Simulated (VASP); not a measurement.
Computed with r2SCAN meta-GGA, VASP's PBE PAW potentials (set 64) (plane waves; VASP).

The input files of a VASP run:

INCAR:
```
# general
SYSTEM   =  PbO
PREC     =  Accurate
ENCUT    =  600   # plane-wave cut-off (eV)
LREAL    =  .FALSE.   # projection in real space or not
LASPH    =  .TRUE.   # aspherical one-centre terms

# electronic loop
EDIFF    =  1E-7
NELM     =  100   # most electronic steps
ALGO     =  Normal   # blocked Davidson
LMAXMIX  =  4   # l cut-off of mixed one-centre charges
LMIXTAU  =  .TRUE.

# smearing
ISMEAR   =  0
SIGMA    =  0.05

# functional
METAGGA  =  R2SCAN

# ions
ISIF     =  2   # forces and stress, cell fixed

# output
LWAVE    =  .FALSE.
LCHARG   =  .FALSE.
```

File POSCAR:
```
PbO
10.5230710
  0.3797959817   0.0000000000   0.0000000000
  0.0000000000   0.3797959817   0.0000000000
  0.0000000000   0.0000000000   0.5000000112
Pb O
2 2
Direct
  0.5000000000   0.0000000000   0.7737347252
  0.0000000000   0.5000000000   0.2262652748
  0.5000000000   0.5000000000   0.0000000000
  0.0000000000   0.0000000000   0.0000000000
```

**KPOINTS**
```
Automatic mesh
0
gamma
6 6 4
0 0 0
```

POTCAR, in this order: Pb_d O (PBE.64 set). Program: vasp_std.

Unless said otherwise, spin-orbit coupling is left out, though it shifts the bands of the heavy elements here.

### Question
Estimate the energy per atom (σ→0), band gap (on the k-mesh).

### Answer

- energy per atom (σ→0): -32.382 eV/atom
- band gap (on the k-mesh): 1.77 eV

OSZICAR:
```
...
DAV:  16    -0.129528560200E+03    0.20521E-03   -0.77227E-05  1904   0.932E-02    0.894E-03
DAV:  17    -0.129528831671E+03   -0.27147E-03   -0.23783E-04  1488   0.150E-01    0.276E-03
DAV:  18    -0.129528860442E+03   -0.28771E-04   -0.10849E-05  1744   0.303E-02    0.317E-03
DAV:  19    -0.129528868872E+03   -0.84302E-05   -0.45580E-06  1600   0.227E-02    0.128E-03
DAV:  20    -0.129528871028E+03   -0.21562E-05   -0.21055E-06  1824   0.159E-02    0.113E-03
DAV:  21    -0.129528871451E+03   -0.42292E-06   -0.25589E-07  1376   0.635E-03    0.766E-04
DAV:  22    -0.129528871471E+03   -0.20535E-07   -0.66646E-08  1080   0.313E-03
   1 F= -.12952887E+03 E0= -.12952887E+03  d E =-.733626E-15
```

The compound is PbO in the litharge structure. It was relaxed first, which changed the volume by +6 %.
